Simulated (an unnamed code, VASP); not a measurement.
# Cross-check of PtAu (Au-Pt-Pt-Au stack, (111) layers) between VASP and the unnamed code

Wanted: the spread between two codes on one cell, functional and k mesh. The cell is taken from a series of runs on this material, whose earlier steps may have relaxed, scaled, displaced or heated it; both programs get it as it stands.

Program: the unnamed code. Level of theory: plane waves, with VASP 6.6.1 beside it; PBEsol. Results are calculated unless marked as measured.

### Step 1. Set-up

The cell holds 4 atoms: 2 Au and 2 Pt. Cell: a = 2.745 Å, b = 2.745 Å, c = 37.379 Å, α = 90.0°, β = 90.0°, γ = 120.0°. It derives from PtAu. Vacuum lies along c.

Structure file:

```xyz
4
Lattice="2.7447 0.0000 0.0000 -1.3724 2.3770 0.0000 0.0000 0.0000 37.3793" Properties=species:S:1:pos:R:3
Au    0.0000    0.0000    5.3135
Au    0.0000    0.0000   12.4761
Pt    0.0000    1.5847    7.7304
Pt    1.3724    0.7923   10.0593
```

### Step 2. VASP: zone-centre phonons, PBEsol

Second derivatives magnify differences that forces hide, and they need a tight electronic threshold.

Lines of VASP's logs that name or quote its potential files are left out.

INCAR reads:

```
SYSTEM = PtAu
PREC = Accurate
ENCUT = 500
EDIFF = 1E-08
NELM = 120
ISMEAR = 1
SIGMA = 0.2
LREAL = .FALSE.
ALGO = Normal
GGA = PS
NBANDS = 27
LASPH = .TRUE.
LORBIT = 11
LWAVE = .FALSE.
LCHARG = .FALSE.
ISIF = 2
IBRION = 8
GGA_COMPAT = .FALSE.
NELMDL = -8
```

POSCAR reads:

```
PtAu
1.0
    2.7447138331      0.0000000000      0.0000000000
   -1.3723569165      2.3769919056      0.0000000000
    0.0000000000      0.0000000000     37.3792790878
Au Pt
2 2
Direct
    0.0000000000      0.0000000000      0.1421521845
    0.0000000000      0.0000000000      0.3337703168
    0.3333333333      0.6666666667      0.2068093701
    0.6666666667      0.3333333333      0.2691131312
```

KPOINTS reads:

```
Automatic mesh
0
Gamma
9 9 1
0 0 0
```

PAW data sets: Au and Pt (PBE family, release 64).

Command:

```bash
mpirun -np 1 vasp_std
```

Numbers of over 12 decimals in the logs are rounded to 6 here.

Output:

```text
[banner, memory and clock lines left out]
running    1 mpi-ranks, on    1 nodes
 distrk:  each k-point on    1 cores,    1 groups
 distr:  one band on    1 cores,    1 groups

 POSCAR found type information on POSCAR AuPt
 POSCAR found :  2 types and       4 ions
|                                                                             |
|               ----> ADVICE to this user running VASP <----                  |
|                                                                             |
|     You enforced a specific xc type in the INCAR file but a different       |
|     [... a line on the potential file left out ...]
|     I HOPE YOU KNOW WHAT YOU ARE DOING!                                     |
|                                                                             |

 LDA part: xc-table for (Slater+PW92), standard interpolation
 POSCAR, INCAR and KPOINTS ok, starting setup
 FFT: planning ... GRIDC
 FFT: planning ... GRID_SOFT
 FFT: planning ... GRID
 WAVECAR not read
 entering main loop
       N       E                     dE             d eps       ncg     rms          rms(c)
DAV:   1     0.291575793646E+03    0.29158E+03   -0.17264E+04   672   0.123E+03
DAV:   2    -0.562572256149E+01   -0.29720E+03   -0.28497E+03   842   0.254E+02
DAV:   4    -0.224009785054E+02   -0.40097E+00   -0.39683E+00   796   0.867E+00
DAV:   5    -0.224111119903E+02   -0.10133E-01   -0.10132E-01   748   0.139E+00
DAV:   6    -0.224115318841E+02   -0.41989E-03   -0.41989E-03   898   0.255E-01
DAV:   7    -0.224115427037E+02   -0.10820E-04   -0.10819E-04   772   0.418E-02
DAV:   8    -0.224115433248E+02   -0.62108E-06   -0.62109E-06   882   0.839E-03    0.220E+01
DAV:   9    -0.210169209156E+02    0.13946E+01   -0.49511E+00   709   0.181E+01    0.131E+01
DAV:  10    -0.220291104620E+02   -0.10122E+01   -0.11049E+01   705   0.242E+01    0.124E+01
DAV:  11    -0.209279719216E+02    0.11011E+01   -0.15063E+01   700   0.267E+01    0.372E+00
DAV:  12    -0.208226696470E+02    0.10530E+00   -0.50415E-01   711   0.574E+00    0.111E+00
DAV:  13    -0.208119114088E+02    0.10758E-01   -0.49497E-02   757   0.164E+00    0.457E-01
DAV:  14    -0.208102724808E+02    0.16389E-02   -0.73441E-03   769   0.558E-01    0.142E-01
DAV:  15    -0.208101652608E+02    0.10722E-03   -0.11500E-03   784   0.231E-01    0.590E-02
[...]
DAV:  24    -0.208101672678E+02   -0.12439E-05   -0.58601E-08   540   0.939E-04    0.268E-04
DAV:  25    -0.208101678462E+02   -0.57840E-06   -0.19874E-08   519   0.333E-04    0.951E-05
DAV:  26    -0.208101681683E+02   -0.32204E-06   -0.65112E-09   470   0.240E-04    0.840E-05
DAV:  27    -0.208101682875E+02   -0.11922E-06   -0.19223E-09   468   0.108E-04    0.475E-05
DAV:  28    -0.208101683442E+02   -0.56710E-07   -0.93492E-10   436   0.773E-05    0.329E-05
DAV:  29    -0.208101683731E+02   -0.28919E-07   -0.30381E-10   430   0.648E-05    0.100E-05
DAV:  30    -0.208101683884E+02   -0.15268E-07   -0.80659E-11   354   0.336E-05    0.671E-06
DAV:  31    -0.208101683937E+02   -0.52819E-08   -0.57216E-11   372   0.215E-05
   1 F= -.20810168E+02 E0= -.20809785E+02  d E =-.115007E-02
 Linear response reoptimize wavefunctions to high precision
DAV:   1    -0.208101683965E+02   -0.28695E-08   -0.43622E-11   415   0.176E-05
DAV:   2    -0.208101683964E+02    0.12369E-09    0.36396E-11   387   0.514E-06
DAV:   3    -0.208101683964E+02    0.36380E-10    0.39573E-11   366   0.280E-06
 Linear response DOF=           4
 Linear response progress:
  Degree of freedom:   1/  4
       N       E                     dE             d eps       ncg     rms          rms(c)
RMM:   1    -0.265600117761E+00   -0.26560E+00   -0.23024E-01  3550   0.309E+00
RMM:   2    -0.264599710114E+00    0.10004E-02   -0.30609E-03  3338   0.346E-01    0.886E-02
RMM:   3    -0.263883511879E+00    0.71620E-03   -0.27917E-04  3388   0.920E-02    0.452E-02
RMM:   4    -0.263333663820E+00    0.54985E-03   -0.39674E-04  3508   0.952E-02    0.121E-02
RMM:   5    -0.263281499154E+00    0.52165E-04   -0.10586E-05  3548   0.200E-02    0.621E-03
RMM:   6    -0.263152642146E+00    0.12886E-03   -0.76035E-07  3616   0.512E-03    0.398E-03
RMM:   7    -0.263140779679E+00    0.11862E-04   -0.33022E-07  3620   0.277E-03    0.117E-03
RMM:   8    -0.263139857866E+00    0.92181E-06   -0.16446E-08  3641   0.786E-04    0.312E-04
RMM:   9    -0.263138337275E+00    0.15206E-05   -0.46218E-09  3648   0.369E-04    0.219E-04
RMM:  10    -0.263137238036E+00    0.10992E-05    0.85367E-09  3653   0.191E-04    0.984E-05
RMM:  11    -0.263135559527E+00    0.16785E-05    0.30033E-08  3643   0.895E-05    0.141E-05
RMM:  12    -0.263135635303E+00   -0.75776E-07    0.28671E-08  3697   0.259E-05    0.711E-06
RMM:  13    -0.263135657375E+00   -0.22073E-07    0.17159E-09  3659   0.808E-06    0.228E-06
RMM:  14    -0.263135660124E+00   -0.27491E-08    0.25355E-09  3248   0.255E-06    0.738E-07
 first order change of Fermi-energy   0.75773E-04
 force on displaced ion       1 direction 1 :  -0.458   0.000   0.001
 Linear response progress:
  Degree of freedom:   2/  4
       N       E                     dE             d eps       ncg     rms          rms(c)
RMM:   1    -0.366544089528E+00   -0.36654E+00   -0.25670E-01  1060   0.329E+00
RMM:   2    -0.363558762625E+00    0.29853E-02   -0.43209E-03   979   0.404E-01    0.200E-01
RMM:   3    -0.363425711367E+00    0.13305E-03   -0.62496E-04   998   0.126E-01    0.156E-01
RMM:   4    -0.364017942212E+00   -0.59223E-03   -0.79709E-04  1064   0.128E-01    0.109E-01
RMM:   5    -0.363727605394E+00    0.29034E-03   -0.52026E-04  1073   0.939E-02    0.500E-02
RMM:   6    -0.363597538038E+00    0.13007E-03   -0.49132E-05  1024   0.334E-02    0.195E-02
RMM:   7    -0.363537143667E+00    0.60394E-04   -0.10022E-05  1027   0.153E-02    0.836E-03
RMM:   8    -0.363525984602E+00    0.11159E-04   -0.15329E-06  1055   0.607E-03    0.503E-03
RMM:   9    -0.363487569983E+00    0.38415E-04   -0.32087E-07  1060   0.298E-03    0.105E-03
RMM:  10    -0.363473534632E+00    0.14035E-04   -0.56606E-08  1053   0.117E-03    0.250E-04
RMM:  11    -0.363472767410E+00    0.76722E-06   -0.80691E-09  1051   0.312E-04    0.943E-05
RMM:  12    -0.363471138992E+00    0.16284E-05   -0.20034E-08  1080   0.153E-04    0.351E-05
RMM:  13    -0.363470752640E+00    0.38635E-06   -0.63536E-08  1092   0.559E-05    0.213E-05
RMM:  14    -0.363470338900E+00    0.41374E-06   -0.26310E-08  1110   0.628E-05    0.136E-05
RMM:  15    -0.363470275628E+00    0.63272E-07   -0.35642E-08  1129   0.588E-05    0.103E-05
RMM:  16    -0.363470201727E+00    0.73902E-07   -0.24825E-08  1112   0.251E-05    0.386E-06
RMM:  17    -0.363470191066E+00    0.10661E-07   -0.73895E-09  1092   0.170E-05    0.336E-06
RMM:  18    -0.363470203715E+00   -0.12649E-07   -0.92431E-09   985   0.147E-05    0.219E-06
RMM:  19    -0.363470193347E+00    0.10368E-07   -0.41197E-09   944   0.962E-06    0.784E-07
RMM:  20    -0.363470194516E+00   -0.11690E-08   -0.20544E-09   903   0.607E-06    0.451E-07
 first order change of Fermi-energy   0.38731E+00
 force on displaced ion       1 direction 3 :   0.000   0.000  -4.369
 Linear response progress:
  Degree of freedom:   3/  4
       N       E                     dE             d eps       ncg     rms          rms(c)
RMM:   1    -0.229585014531E+00   -0.22959E+00   -0.23257E-01  3547   0.273E+00
RMM:   2    -0.227201242287E+00    0.23838E-02   -0.29770E-03  3337   0.317E-01    0.113E-01
RMM:   3    -0.226442789839E+00    0.75845E-03   -0.38781E-04  3377   0.991E-02    0.590E-02
RMM:   4    -0.225941323163E+00    0.50147E-03   -0.45030E-04  3516   0.971E-02    0.149E-02
RMM:   5    -0.225843694020E+00    0.97629E-04   -0.18360E-05  3561   0.250E-02    0.656E-03
RMM:   6    -0.225814046082E+00    0.29648E-04   -0.20034E-06  3617   0.746E-03    0.611E-03
RMM:   7    -0.225806767773E+00    0.72783E-05   -0.14545E-06  3632   0.495E-03    0.976E-04
RMM:   8    -0.225804804123E+00    0.19636E-05    0.27781E-07  3632   0.115E-03    0.603E-04
RMM:   9    -0.225801889196E+00    0.29149E-05    0.11485E-07  3663   0.395E-04    0.439E-04
RMM:  10    -0.225798566069E+00    0.33231E-05    0.19683E-07  3628   0.373E-04    0.991E-05
RMM:  11    -0.225797977504E+00    0.58856E-06    0.42630E-07  3737   0.152E-04    0.215E-05
RMM:  12    -0.225797894749E+00    0.82755E-07    0.15956E-07  3662   0.423E-05    0.670E-06
RMM:  13    -0.225797904238E+00   -0.94887E-08    0.19292E-08  3715   0.108E-05    0.450E-06
 first order change of Fermi-energy   0.13722E-03
 force on displaced ion       3 direction 1 :  -1.112   0.001  -0.001
 Linear response progress:
  Degree of freedom:   4/  4
       N       E                     dE             d eps       ncg     rms          rms(c)
RMM:   1    -0.338447814817E+00   -0.33845E+00   -0.28246E-01  1067   0.292E+00
RMM:   2    -0.328917856416E+00    0.95300E-02   -0.39700E-03   986   0.363E-01    0.244E-01
RMM:   3    -0.329208579453E+00   -0.29072E-03   -0.13002E-03  1034   0.160E-01    0.286E-01
RMM:   4    -0.328844476038E+00    0.36410E-03   -0.15234E-04  1029   0.589E-02    0.177E-01
RMM:   5    -0.329092622489E+00   -0.24815E-03   -0.26641E-04  1075   0.791E-02    0.310E-02
RMM:   6    -0.329110675315E+00   -0.18053E-04   -0.48491E-05  1068   0.292E-02    0.269E-02
RMM:   7    -0.329063211916E+00    0.47463E-04   -0.14212E-05  1060   0.166E-02    0.927E-03
RMM:   8    -0.329028932773E+00    0.34279E-04   -0.23001E-06  1041   0.709E-03    0.259E-03
RMM:   9    -0.329022145389E+00    0.67874E-05   -0.15063E-07  1067   0.241E-03    0.961E-04
RMM:  10    -0.329018923299E+00    0.32221E-05   -0.10562E-08  1061   0.867E-04    0.379E-04
RMM:  11    -0.329016736628E+00    0.21867E-05    0.11918E-07  1073   0.311E-04    0.184E-04
RMM:  12    -0.329016106195E+00    0.63043E-06    0.16012E-07  1085   0.149E-04    0.435E-05
RMM:  13    -0.329016095810E+00    0.10385E-07   -0.48048E-08  1099   0.649E-05    0.353E-05
RMM:  14    -0.329016144198E+00   -0.48388E-07   -0.36789E-08  1140   0.142E-04    0.174E-05
RMM:  15    -0.329016171700E+00   -0.27502E-07   -0.96568E-08  1096   0.404E-05    0.803E-06
RMM:  16    -0.329016198475E+00   -0.26775E-07   -0.14879E-08  1123   0.395E-05    0.453E-06
RMM:  17    -0.329016186009E+00    0.12466E-07   -0.22415E-08  1010   0.223E-05    0.281E-06
RMM:  18    -0.329016179229E+00    0.67797E-08   -0.51590E-09  1028   0.266E-05    0.116E-06
 first order change of Fermi-energy  -0.21825E+00
 force on displaced ion       3 direction 3 :   0.000   0.000 -10.582
 Linear response finished
```

Hardware: 1 MPI rank of AMD EPYC 7R43 (Zen 3), shared host.

From OUTCAR (step 2):

```text
ion  position               nearest neighbor table
   1  0.000  0.000  0.142-   3 2.89   3 2.89   3 2.89
   2  0.000  0.000  0.334-   4 2.89   4 2.89   4 2.89
   3  0.333  0.667  0.207-   4 2.82   4 2.82   4 2.82   1 2.89   1 2.89   1 2.89
   4  0.667  0.333  0.269-   3 2.82   3 2.82   3 2.82   2 2.89   2 2.89   2 2.89

  LATTYP: Found a hexagonal cell.
 ALAT       =     2.7447138331
 C/A-ratio  =    13.6186434582

 Subroutine GETGRP returns: Found 12 space group operations
 (whereof  6 operations were pure point group operations)

The static configuration has the point symmetry C_3v.
 The point group associated with its full space group is D_3d.

 Found     12 irreducible k-points:

   k-points           NKPTS =     12   k-points in BZ     NKDIM =     12   number of bands    NBANDS=     27

   dimension x,y,z NGX =    20 NGY =   20 NGZ =  280
   dimension x,y,z NGXF=    40 NGYF=   40 NGZF=  560

   ENCUT  =  500.0 eV  36.75 Ry    6.06 a.u.   5.00  5.00 68.15*2*pi/ulx,y,z

   NELECT =      42.0000    total number of electrons

 k-points in reciprocal lattice and weights: Automatic mesh
   0.00000000  0.00000000  0.00000000       0.012
   0.11111111 -0.00000000  0.00000000       0.074
   0.22222222  0.00000000  0.00000000       0.074
   0.33333333  0.00000000  0.00000000       0.074
   0.44444444  0.00000000  0.00000000       0.074
   0.11111111  0.11111111  0.00000000       0.074
   0.22222222  0.11111111  0.00000000       0.148
   0.33333333  0.11111111  0.00000000       0.148
   0.44444444  0.11111111  0.00000000       0.074
   0.22222222  0.22222222  0.00000000       0.074
   0.33333333  0.22222222  0.00000000       0.148
   0.33333333  0.33333333  0.00000000       0.025

 average (electrostatic) potential at core
       1 -74.3772       2 -74.3772       3 -74.9651       4 -74.9651

  Total        0.2611820      0.2611820     -1.0809086      0.0000000      0.0000000     -0.0000000
  in kB        1.7159246      1.7159246     -7.1013979      0.0000000      0.0000000     -0.0000000
  external PRESSURE =      -1.2231829 kB  Pullay stress =       0.0000000 kB

  energy-cutoff  :      500.00
  volume of cell :      243.87
      direct lattice vectors                 reciprocal lattice vectors
     2.744713833  0.000000000  0.000000000     0.364336707  0.210349896  0.000000000
    -1.372356917  2.376991906  0.000000000     0.000000000  0.420699792  0.000000000
     0.000000000  0.000000000 37.379279088     0.000000000  0.000000000  0.026752790

 POSITION                                       TOTAL-FORCE (eV/Angst)
 -----------------------------------------------------------------------------------
      0.00000      0.00000      5.31355        -0.000000     -0.000000      0.143236
      0.00000      0.00000     12.47609         0.000000      0.000000     -0.143236
     -0.00000      1.58466      7.73039         0.000000     -0.000000      0.002731
      1.37236      0.79233     10.05925        -0.000000      0.000000     -0.002731
 -----------------------------------------------------------------------------------
    total drift:                                0.000000     -0.000000      0.000057

 Eigenvectors and eigenvalues of the dynamical matrix
 ----------------------------------------------------

   1 f  =    4.711816 THz    29.605216 2PiTHz  157.169278 cm-1    19.486498 meV
             X         Y         Z           dx          dy          dz
      0.000000  0.000000  5.313546    -0.000000   -0.000000    0.192707
      0.000000  0.000000 12.476094     0.000000    0.000000   -0.192707
     -0.000000  1.584661  7.730385     0.000000    0.000000   -0.680341
      1.372357  0.792331 10.059255    -0.000000   -0.000000    0.680341

   2 f  =    3.358818 THz    21.104074 2PiTHz  112.038096 cm-1    13.890947 meV
             X         Y         Z           dx          dy          dz
      0.000000  0.000000  5.313546    -0.000000    0.000000    0.498486
      0.000000  0.000000 12.476094     0.000000   -0.000000    0.498486
     -0.000000  1.584661  7.730385     0.000000   -0.000000   -0.501510
      1.372357  0.792331 10.059255    -0.000000   -0.000000   -0.501510

   3 f  =    1.968118 THz    12.366051 2PiTHz   65.649356 cm-1     8.139479 meV
             X         Y         Z           dx          dy          dz
      0.000000  0.000000  5.313546    -0.000000    0.000000   -0.680341
      0.000000  0.000000 12.476094     0.000000   -0.000000    0.680341
     -0.000000  1.584661  7.730385     0.000000   -0.000000   -0.192707
      1.372357  0.792331 10.059255    -0.000000    0.000000    0.192707

   4 f  =    1.579002 THz     9.921163 2PiTHz   52.669843 cm-1     6.530225 meV
             X         Y         Z           dx          dy          dz
      0.000000  0.000000  5.313546    -0.149842   -0.208576    0.000000
      0.000000  0.000000 12.476094     0.149842    0.208576   -0.000000
     -0.000000  1.584661  7.730385     0.384390    0.535059    0.000000
      1.372357  0.792331 10.059255    -0.384390   -0.535059    0.000000

   5 f  =    1.579002 THz     9.921163 2PiTHz   52.669843 cm-1     6.530225 meV
             X         Y         Z           dx          dy          dz
      0.000000  0.000000  5.313546     0.208576   -0.149842   -0.000000
      0.000000  0.000000 12.476094    -0.208576    0.149842    0.000000
     -0.000000  1.584661  7.730385    -0.535059    0.384390   -0.000000
      1.372357  0.792331 10.059255     0.535059   -0.384390   -0.000000

   6 f  =    1.092070 THz     6.861680 2PiTHz   36.427543 cm-1     4.516438 meV
             X         Y         Z           dx          dy          dz
      0.000000  0.000000  5.313546    -0.292862   -0.407649   -0.000000
      0.000000  0.000000 12.476094    -0.292862   -0.407649   -0.000000
     -0.000000  1.584661  7.730385     0.290592    0.404488   -0.000000
      1.372357  0.792331 10.059255     0.290592    0.404488   -0.000000

   7 f  =    1.092070 THz     6.861680 2PiTHz   36.427543 cm-1     4.516438 meV
             X         Y         Z           dx          dy          dz
      0.000000  0.000000  5.313546    -0.407649    0.292862   -0.000000
      0.000000  0.000000 12.476094    -0.407649    0.292862   -0.000000
     -0.000000  1.584661  7.730385     0.404488   -0.290592   -0.000000
      1.372357  0.792331 10.059255     0.404488   -0.290592   -0.000000

   8 f  =    0.488162 THz     3.067213 2PiTHz   16.283335 cm-1     2.018875 meV
             X         Y         Z           dx          dy          dz
      0.000000  0.000000  5.313546     0.384383    0.535064    0.000000
      0.000000  0.000000 12.476094    -0.384383   -0.535064    0.000000
     -0.000000  1.584661  7.730385     0.149839    0.208577    0.000000
      1.372357  0.792331 10.059255    -0.149839   -0.208577    0.000000

   9 f  =    0.488162 THz     3.067213 2PiTHz   16.283335 cm-1     2.018875 meV
             X         Y         Z           dx          dy          dz
      0.000000  0.000000  5.313546    -0.535064    0.384383   -0.000000
      0.000000  0.000000 12.476094     0.535064   -0.384383   -0.000000
     -0.000000  1.584661  7.730385    -0.208577    0.149839   -0.000000
      1.372357  0.792331 10.059255     0.208577   -0.149839   -0.000000

  10 f/i=    0.002077 THz     0.013052 2PiTHz    0.069293 cm-1     0.008591 meV
             X         Y         Z           dx          dy          dz
      0.000000  0.000000  5.313546    -0.000000    0.000000    0.501510
      0.000000  0.000000 12.476094    -0.000000    0.000000    0.501510
     -0.000000  1.584661  7.730385    -0.000000    0.000000    0.498486
      1.372357  0.792331 10.059255    -0.000000    0.000000    0.498486

  11 f/i=    0.006877 THz     0.043211 2PiTHz    0.229401 cm-1     0.028442 meV
             X         Y         Z           dx          dy          dz
      0.000000  0.000000  5.313546     0.370854   -0.332447    0.000000
      0.000000  0.000000 12.476094     0.370854   -0.332447    0.000000
     -0.000000  1.584661  7.730385     0.373752   -0.335045    0.000000
      1.372357  0.792331 10.059255     0.373752   -0.335045    0.000000

  12 f/i=    0.006877 THz     0.043211 2PiTHz    0.229401 cm-1     0.028442 meV
             X         Y         Z           dx          dy          dz
      0.000000  0.000000  5.313546     0.332447    0.370854    0.000000
      0.000000  0.000000 12.476094     0.332447    0.370854    0.000000
     -0.000000  1.584661  7.730385     0.335045    0.373752    0.000000
      1.372357  0.792331 10.059255     0.335045    0.373752    0.000000

 ELASTIC MODULI CONTR FROM IONIC RELAXATION (kBar)
 Direction    XX          YY          ZZ          XY          YZ          ZX
 --------------------------------------------------------------------------------
 XX        -176.3261   -174.7577   -320.6445     -0.0000     -1.7621     -0.0000
 YY        -174.7577   -176.3261   -320.6445     -0.0000      1.7621      0.0000
 ZZ        -320.6445   -320.6445   -604.0716     -0.0000      0.0000      0.0000
 XY          -0.0000     -0.0000     -0.0000     -0.7842      0.0000     -1.5099
 YZ          -1.7621      1.7621      0.0000      0.0000    -28.9303     -0.0000
 ZX          -0.0000      0.0000      0.0000     -1.5099     -0.0000     -3.8945
 --------------------------------------------------------------------------------
```

[end of part 1 of 2]

[Lines on the potential files, build, host, timing and source positions are cut from VASP's logs without a mark.]

[Logs are printed without paths, hosts, clocks, repeated set-up lines and the standing remarks that a program may print on its own settings, such as how far it seeks lower states.]

[Hosts, paths, dates, database ids (printed as entryN), source tags and the programs' standing remarks are cut or masked in the printed files.]

[VASP runs that did not converge can be left out without a line of their own.]
